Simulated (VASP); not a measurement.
Computed with PBEsol GGA, VASP's PBE PAW potentials (set 64) (plane waves; VASP).

VASP ran on this input.

**POSCAR**
```
Ag2O
1
    4.7055778965     0.0000000000     0.0000000000
    0.0000000000     4.7055778965     0.0000000000
    0.0000000000     0.0000000000     4.7055778965
Ag O
4 2
Direct
  0.7500000000   0.2500000000   0.7500000000
  0.2500000000   0.7500000000   0.7500000000
  0.7500000000   0.7500000000   0.2500000000
  0.2500000000   0.2500000000   0.2500000000
  0.0000000000   0.0000000000   0.0000000000
  0.5000000000   0.5000000000   0.5000000000
```

**INCAR**
```
ALGO=Normal
EDIFF=1E-6
EDIFFG=-0.02
ENCUT=620
GGA=PS
IBRION=2
ISIF=3
ISMEAR=1
LASPH=.True.
LCHARG=.False.
LMAXMIX=4
LREAL=.False.
LWAVE=.False.
NELM=100
NSW=40
PREC=Accurate
SIGMA=0.1
SYSTEM=Ag2O
```

**KPOINTS**
```
kpoints
0
G
7 7 7
```

POTCAR, in this order: Ag O (PBE.64 set). Program: vasp_std.

**Question.** What does the run give for the energy per atom (σ→0), volume per atom, band gap (on the k-mesh)?

**Answer.** 
```
Item                                                         Value
------------------------  ----------------------------------------
energy per atom (σ→0)                               -3.995 eV/atom
band gap (on the k-mesh)  none (metal, semimetal or under 0.01 eV)
volume per atom                                      17.31 Å³/atom
```

File OSZICAR:
```
...
       N       E                     dE             d eps       ncg     rms          rms(c)
DAV:   1    -0.239780613817E+02   -0.68114E-02   -0.11142E-01  1420   0.261E+00    0.569E-01
DAV:   2    -0.239714945221E+02    0.65669E-02   -0.28863E-02  1504   0.115E+00    0.226E-01
DAV:   3    -0.239713849919E+02    0.10953E-03   -0.37080E-04  1522   0.165E-01    0.149E-01
DAV:   4    -0.239713553037E+02    0.29688E-04   -0.76126E-05  1406   0.629E-02    0.501E-02
DAV:   5    -0.239713531859E+02    0.21178E-05   -0.10166E-05  1486   0.321E-02    0.324E-03
DAV:   6    -0.239713532444E+02   -0.58548E-07   -0.24656E-06  1080   0.900E-03
   2 F= -.23971353E+02 E0= -.23971471E+02  d E =-.103690E-03
```

The compound is Ag2O in the cuprite structure. This run relaxes it. Symmetry was kept, so distortions that lower it aren't found.
